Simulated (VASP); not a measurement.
# CaO in VASP: how settings move the PBE single point, part 2 of 2

VASP 6.6.1, plane waves, PAW; reference level PBE. Earlier steps stand in the parts before.

### 5 Altered input 3

Contents of INCAR:

```
ENCUT = 520.000000
SIGMA = 0.020000
EDIFF = 1.00e-07
GGA = PE
PREC = Accurate
IBRION = -1
ISIF = 2
ISMEAR = -1
NBANDS = 15
NSW = 0
LASPH = .TRUE.
LCHARG = .FALSE.
LWAVE = .FALSE.
LREAL = .FALSE.
AMIX = 0.1
NELM = 58
```

Contents of KPOINTS:

```
KPOINTS created by Atomic Simulation Environment
0
Gamma
10 10 10
0 0 0
```

Contents of POSCAR:

```
Ca O
 1.0000000000000000
     0.0000000000000000    2.3735746124000001    2.4095378640999998
     2.3735746124000001    0.0000000000000000    2.4095378640999998
     2.3735746124000001    2.3735746124000001    0.0000000000000000
 Ca  O
   1   1
Cartesian
  0.0000000000000000  0.0000000000000000  0.0000000000000000
  2.3735746124000006  2.3735746124000006  2.4095378640999998
```

Run with:

```console
$ mpirun -np 1 vasp_std
```

Printed to the terminal (iteration lines stand in OSZICAR):

```text
POSCAR found type information on POSCAR CaO
 POSCAR found :  2 types and       2 ions
 LDA part: xc-table for (Slater+PW92), standard interpolation
 POSCAR, INCAR and KPOINTS ok, starting setup
 FFT: planning ... GRIDC
 FFT: planning ... GRID_SOFT
 FFT: planning ... GRID
 WAVECAR not read
 entering main loop
```

OSZICAR:

```text
N       E                     dE             d eps       ncg     rms          rms(c)
DAV:   1     0.125006528903E+03    0.12501E+03   -0.84475E+03  3060   0.110E+03
DAV:   2    -0.914789523770E+01   -0.13415E+03   -0.12460E+03  3761   0.291E+02
DAV:   3    -0.143607371311E+02   -0.52128E+01   -0.51764E+01  3629   0.595E+01
DAV:   4    -0.144999710744E+02   -0.13923E+00   -0.13915E+00  4314   0.880E+00
DAV:   5    -0.145014591095E+02   -0.14880E-02   -0.14880E-02  3577   0.848E-01    0.857E+00
DAV:   6    -0.135493612448E+02    0.95210E+00   -0.39181E-01  3543   0.647E+00    0.605E+00
DAV:   7    -0.128062204871E+02    0.74314E+00   -0.20431E+00  3660   0.136E+01    0.276E+00
DAV:   8    -0.129914712251E+02   -0.18525E+00   -0.71162E-01  3530   0.880E+00    0.312E+00
DAV:   9    -0.127888618278E+02    0.20261E+00   -0.27823E-01  3823   0.532E+00    0.647E-01
DAV:  10    -0.127844265141E+02    0.44353E-02   -0.59263E-02  3229   0.205E+00    0.203E-01
DAV:  11    -0.127857494162E+02   -0.13229E-02   -0.80808E-03  3207   0.764E-01    0.237E-01
DAV:  12    -0.127849021991E+02    0.84722E-03   -0.63033E-03  3803   0.810E-01    0.182E-01
DAV:  13    -0.127847175322E+02    0.18467E-03   -0.33606E-04  3340   0.192E-01    0.115E-01
DAV:  14    -0.127846425937E+02    0.74938E-04   -0.49325E-04  3298   0.187E-01    0.104E-02
DAV:  15    -0.127846448185E+02   -0.22248E-05   -0.20718E-05  3620   0.438E-02    0.661E-03
DAV:  16    -0.127846448721E+02   -0.53587E-07   -0.43540E-07  3897   0.669E-03
   1 F= -.12784645E+02 E0= -.12784645E+02  d E =-.290222E-10
```

OUTCAR, selected sections:

```text
k-points           NKPTS =    102   k-points in BZ     NKDIM =    102   number of bands    NBANDS=     15

   NELECT =      16.0000    total number of electrons

   dimension x,y,z NGX =    28 NGY =   28 NGZ =   28
   dimension x,y,z NGXF=    56 NGYF=   56 NGZF=   56

  energy-cutoff  :      520.00
  volume of cell :       27.15
      direct lattice vectors                 reciprocal lattice vectors
     0.000000000  2.373574612  2.409537864    -0.210652742  0.210652742  0.207508671
     2.373574612  0.000000000  2.409537864     0.210652742 -0.210652742  0.207508671
     2.373574612  2.373574612  0.000000000     0.210652742  0.210652742 -0.207508671

 k-points in reciprocal lattice and weights: KPOINTS created by Atomic Simulation Env
   0.00000000  0.00000000  0.00000000       0.001
   0.10000000 -0.00000000  0.00000000       0.008
   0.20000000 -0.00000000  0.00000000       0.008
   0.30000000  0.00000000  0.00000000       0.008
   0.40000000  0.00000000  0.00000000       0.008
   0.50000000 -0.00000000  0.00000000       0.004
   0.10000000  0.10000000  0.00000000       0.002
   0.20000000  0.10000000  0.00000000       0.008
[... 94 more k-points ...]

 E-fermi :   2.8494

 k-point     1 :       0.0000    0.0000    0.0000
  band No.  band energies     occupation
      1     -35.0690      2.00000
      2     -15.8235      2.00000
      3     -15.8126      2.00000
      4     -15.8126      2.00000
      5     -13.0986      2.00000
      6       2.4516      2.00000
      7       2.4908      2.00000
      8       2.4909      2.00000
      9       7.3633      0.00000
     10       8.6881      0.00000
     11       8.7928      0.00000
     12       8.7928      0.00000
     13      10.2406      0.00000
     14      10.3697      0.00000
     15      17.6904      0.00000

 k-point     2 :       0.1000   -0.0000    0.0000
  band No.  band energies     occupation
      1     -35.0583      2.00000
      2     -15.9751      2.00000
      3     -15.8263      2.00000
      4     -15.8173      2.00000
      5     -12.9335      2.00000
      6       2.1115      2.00000
      7       2.3222      2.00000
      8       2.3442      2.00000
      9       7.8227      0.00000
     10       8.7170      0.00000
     11       8.9114      0.00000
     12       8.9650      0.00000
     13      10.4882      0.00000
     14      10.6220      0.00000
     15      18.1040      0.00000

 k-point     3 :       0.2000   -0.0000    0.0000
  band No.  band energies     occupation
      1     -35.0300      2.00000
      2     -16.3281      2.00000
      3     -15.8430      2.00000
      4     -15.8294      2.00000
      5     -12.5630      2.00000
      6       1.3285      2.00000
      7       1.9773      2.00000
      8       1.9933      2.00000
      9       8.6763      0.00000
     10       8.9539      0.00000
     11       9.3993      0.00000
     12       9.4409      0.00000
     13      11.1293      0.00000
     14      11.2741      0.00000
     15      18.7237      0.00000

[... the tables of k-points 4 to 102 left out ...]

  Total        0.9980002      0.9980002      0.5379096      0.0000000      0.0000000      0.0000000
  in kB       58.8940872     58.8940872     31.7431744      0.0000000      0.0000000      0.0000000
  external PRESSURE =      49.8437829 kB  Pullay stress =       0.0000000 kB

 POSITION                                       TOTAL-FORCE (eV/Angst)
 -----------------------------------------------------------------------------------
      0.00000      0.00000      0.00000         0.000000     -0.000000     -0.000000
      2.37357      2.37357      2.40954        -0.000000      0.000000      0.000000
 -----------------------------------------------------------------------------------
    total drift:                                0.000000      0.000000      0.000000

  FREE ENERGIE OF THE ION-ELECTRON SYSTEM (eV)
  ---------------------------------------------------
  free  energy   TOTEN  =       -12.7846448721 eV

  energy  without entropy=      -12.7846448720  energy(sigma->0) =      -12.78464487
```

Run time: 37 s. Hardware: 1 MPI rank of Intel Xeon Platinum 8488C, shared host; peak memory 0.19 GiB.

Changed: AMIX = 0.1, NELM = 58. VASP runs to the end. Against the reference the energy moves by less than 0.1 meV/atom. The route differs and the result agrees.

### 6 Altered input 4

Contents of INCAR:

```
ENCUT = 520.000000
SIGMA = 0.020000
EDIFF = 1.00e-07
GGA = PE
PREC = Accurate
IBRION = -1
ISIF = 2
ISMEAR = -1
NBANDS = 15
NSW = 0
LASPH = .TRUE.
LCHARG = .FALSE.
LWAVE = .FALSE.
LREAL = .FALSE.
NELM = 65
ISPIN = 2
MAGMOM = 1.0
```

Contents of KPOINTS:

```
KPOINTS created by Atomic Simulation Environment
0
Gamma
10 10 10
0 0 0
```

Contents of POSCAR:

```
Ca O
 1.0000000000000000
     0.0000000000000000    2.3735746124000001    2.4095378640999998
     2.3735746124000001    0.0000000000000000    2.4095378640999998
     2.3735746124000001    2.3735746124000001    0.0000000000000000
 Ca  O
   1   1
Cartesian
  0.0000000000000000  0.0000000000000000  0.0000000000000000
  2.3735746124000006  2.3735746124000006  2.4095378640999998
```

Run with:

```console
$ mpirun -np 1 vasp_std
```

Standard output, without the iteration lines:

```text
POSCAR found type information on POSCAR CaO
 POSCAR found :  2 types and       2 ions
 -----------------------------------------------------------------------------
|                                                                             |
|     EEEEEEE  RRRRRR   RRRRRR   OOOOOOO  RRRRRR      ###     ###     ###     |
|     E        R     R  R     R  O     O  R     R     ###     ###     ###     |
|     E        R     R  R     R  O     O  R     R     ###     ###     ###     |
|     EEEEE    RRRRRR   RRRRRR   O     O  RRRRRR       #       #       #      |
|     E        R   R    R   R    O     O  R   R                               |
|     E        R    R   R    R   O     O  R    R      ###     ###     ###     |
|     EEEEEEE  R     R  R     R  OOOOOOO  R     R     ###     ###     ###     |
|                                                                             |
|     ERROR: You have set 1 value(s) for MAGMOM; however for                  |
|     spin-polarized calculations (ISPIN=2), MAGMOM has to be a list of       |
|     NIONS values. NIONS=2 in your calculation.                              |
|                                                                             |
|       ---->  I REFUSE TO CONTINUE WITH THIS SICK JOB ... BYE!!! <----       |
|                                                                             |
 -----------------------------------------------------------------------------

1
```

It took 0.8 s on 1 MPI rank of Intel Xeon Platinum 8488C, shared host.

Changed: ISPIN = 2, MAGMOM = 1. Nothing is computed: VASP stops while setting up. Its message: «ERROR: You have set 1 value(s) for MAGMOM; however for spin-polarized calculations (ISPIN=2), MAGMOM has to be a list of NIONS values. NIONS=2 in your calculation. ---->  I REFUSE TO CONTINUE WITH THIS SICK JOB ... BYE!!! <----
»

MAGMOM must hold one value for every ion, and it holds fewer.

Remedy: give one moment for each atom.

### 7 Comparison

What follows sums up all 2 parts.

| run | changed | ending | energy change (meV/atom) | pressure (GPa) | gap on the mesh (eV; negative: overlap) | electronic steps | time | usable |
| --- | --- | --- | --- | --- | --- | --- | --- | --- |
| ref. | – | converged | 0 | 5.0 | 3.60 | 14 | 32 s | yes |
| 1 | MAXMIX = 10, ALGO = VeryFast, LREAL = Auto | converged | -0.3 | 5.0 | 3.60 | 30 | 2.7 min | yes |
| 2 | ENCUT = 600 | converged | -1.2 | 4.9 | 3.60 | 14 | 39 s | yes |
| 3 | AMIX = 0.1, NELM = 58 | converged | 0.0 | 5.0 | 3.60 | 16 | 37 s | yes |
| 4 | ISPIN = 2, MAGMOM = 1 | refused | – | – | – | – | 0.8 s | no |

What this shows: Of 4 altered inputs, 1 gave no result, 3 gave usable results. Among the usable ones with comparable energies, «ENCUT = 600» moves the energy most, by -1.2 meV/atom.
